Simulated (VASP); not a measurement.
A convergence study with VASP on WS2 (2H layered): one setting is varied, all else stays as given below, so the limit is that of these other settings. ε∞ is the independent-particle value.

```xyz
6
Lattice="1.5750 -2.7280 0.0000 1.5750 2.7280 0.0000 0.0000 0.0000 12.3200" Properties=species:S:1:pos:R:3 pbc="T T T"
W      1.5750     0.9093     3.0800
W      1.5750    -0.9093     9.2400
S      1.5750     0.9093    10.8170
S      1.5750    -0.9093     4.6570
S      1.5750    -0.9093     1.5030
S      1.5750     0.9093     7.6630
```

These are PBE GGA, VASP's PBE PAW potentials (set 64) (plane waves; VASP) values and carry that method's errors. The tightest run used: 550 eV cut-off, 7×7×2 Γ-centred mesh, Gaussian smearing of 0.050 eV, potentials W_sv S.

```csv
setting,mean ε∞,bands
NBANDS = 27,3.64,27
NBANDS = 28,5.83,28
NBANDS = 30,8.08,30
NBANDS = 34,10.72,34
```

Question: These are the cheaper rows. Estimate the results at NBANDS = 154, and how far the last row shown lies from them.

Answer: 
```json
[
 {"quantity": "mean ε∞", "tightest run": "12.61", "last row shown is off by": "-1.89"}
]
```

The compound is WS2 in the 2H layered structure. The cell was not relaxed at this level.
